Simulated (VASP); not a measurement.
All values below come from PBEsol GGA, VASP's PBE PAW potentials (set 64) (plane waves; VASP).

The input files of a VASP run:

### POSCAR
```
IrO2
4.50
  1.0000000000   0.0000000000   0.0000000000
  0.0000000000   1.0000000000   0.0000000000
  0.0000000000   0.0000000000   0.7000000000
Ir O
2 4
Cart
  0.0000000000   0.0000000000   0.0000000000
  0.5000000000   0.5000000000   0.3500000000
  0.3080000000   0.3080000000   0.0000000000
  0.8080000000   0.1920000000   0.3500000000
  0.1920000000   0.8080000000   0.3500000000
  0.6920000000   0.6920000000   0.0000000000
```

### INCAR
```
# general
SYSTEM =IrO2
PREC   =Accurate
ENCUT  =400
LREAL  =.FALSE.
LASPH  =.TRUE.

# electronic loop
EDIFF  =1E-6
NELM   =100
ALGO   =Normal
LMAXMIX=6

# smearing
ISMEAR =-1
SIGMA  =0.05

# functional
GGA    =PS

# ions
ISIF   =2

# output
LWAVE  =.FALSE.
LCHARG =.FALSE.
```

KPOINTS:
```
Automatic mesh
0
Gamma
2 2 3
0 0 0
```

POTCAR, in this order: Ir O (PBE.64 set). Program: vasp_std.

Output of the run:

### OUTCAR
```
 ion  position               nearest neighbor table
   1  0.000  0.000  0.000-   3 1.96   6 1.96   5 1.99   4 1.99   4 1.99   5 1.99
   2  0.500  0.500  0.500-   4 1.96   5 1.96   3 1.99   6 1.99   3 1.99   6 1.99
   3  0.308  0.308  0.000-   1 1.96   2 1.99   2 1.99
   4  0.808  0.192  0.500-   2 1.96   1 1.99   1 1.99
   5  0.192  0.808  0.500-   2 1.96   1 1.99   1 1.99
   6  0.692  0.692  0.000-   1 1.96   2 1.99   2 1.99
  LATTYP: Found a simple tetragonal cell.
 ALAT       =     4.5000000000
 C/A-ratio  =     0.7000000000
 Subroutine PRICEL returns:
 Original cell was already a primitive cell.
 Subroutine GETGRP returns: Found 16 space group operations
The static configuration has the point symmetry D_2h.
 The point group associated with its full space group is D_4h.
The dynamic configuration has the point symmetry D_2h.
 Subroutine INISYM returns: Found 16 space group operations
 Subroutine IBZKPT returns following result:
 Found      6 irreducible k-points:

 Following reciprocal coordinates:
            Coordinates               Weight
  0.000000  0.000000  0.000000      1.000000
  0.500000  0.000000  0.000000      2.000000
  0.500000  0.500000  0.000000      1.000000
...
```

**OSZICAR**
```
       N       E                     dE             d eps       ncg     rms          rms(c)
DAV:   1     0.399864475102E+03    0.39986E+03   -0.18681E+04   300   0.135E+03
DAV:   2    -0.734509065234E+01   -0.40721E+03   -0.39930E+03   312   0.432E+02
DAV:   3    -0.511349675459E+02   -0.43790E+02   -0.42598E+02   428   0.138E+02
DAV:   4    -0.526888374679E+02   -0.15539E+01   -0.15478E+01   366   0.245E+01
DAV:   5    -0.527318695407E+02   -0.43032E-01   -0.43000E-01   407   0.399E+00    0.513E+01
DAV:   6    -0.462448552836E+02    0.64870E+01   -0.44745E+01   443   0.587E+01    0.231E+01
DAV:   7    -0.456351677592E+02    0.60969E+00   -0.55109E+00   443   0.258E+01    0.151E+01
DAV:   8    -0.454896154758E+02    0.14555E+00   -0.56951E-01   469   0.810E+00    0.830E-01
DAV:   9    -0.454864382199E+02    0.31773E-02   -0.24961E-02   362   0.119E+00    0.443E-01
DAV:  10    -0.454845246172E+02    0.19136E-02   -0.63559E-03   410   0.879E-01    0.136E-01
DAV:  11    -0.454844058558E+02    0.11876E-03   -0.12370E-03   362   0.235E-01    0.449E-02
DAV:  12    -0.454844044821E+02    0.13736E-05   -0.78095E-05   444   0.115E-01    0.349E-02
DAV:  13    -0.454844045237E+02   -0.41587E-07   -0.84710E-06   370   0.261E-02
   1 F= -.45484405E+02 E0= -.45469720E+02  d E =-.293684E-01
```

**OUTCAR**
```
------------------------ aborting loop because EDIFF is reached ----------------------------------------
  FORCE on cell =-STRESS in cart. coord.  units (eV):
  Direction    XX          YY          ZZ          XY          YZ          ZX
  --------------------------------------------------------------------------------------
  Total       -3.2001813     -3.2001813     -1.2315139      0.0000000      0.0000000      0.0000000
  in kB      -80.3802917    -80.3802917    -30.9324498      0.0000000      0.0000000      0.0000000
  external PRESSURE =     -63.8976777 kB  Pullay stress =       0.0000000 kB
  volume of cell :       63.79
      direct lattice vectors                 reciprocal lattice vectors
     4.500000000  0.000000000  0.000000000     0.222222222  0.000000000  0.000000000
     0.000000000  4.500000000  0.000000000     0.000000000  0.222222222  0.000000000
     0.000000000  0.000000000  3.150000000     0.000000000  0.000000000  0.317460317
  FREE ENERGIE OF THE ION-ELECTRON SYSTEM (eV)
  ---------------------------------------------------
  free  energy   TOTEN  =       -45.4844045237 eV

  energy  without entropy=      -45.4550361474  energy(sigma->0) =      -45.46972034
```
(Selected blocks of OUTCAR.)

At this cut-off the stress carries a Pulay error, which pulls relaxed volumes low.

The structure is a typed IrO2 crystal (P4_2/mnm). The cell was not relaxed at this level. The k-mesh is coarse (spacing up to 0.70 per Å, 2π included), so the numbers may not be converged in it. The run is one of a series of settings (KPOINTS 2×2×3 Γ-centred mesh against the base run), some of them coarse on purpose.
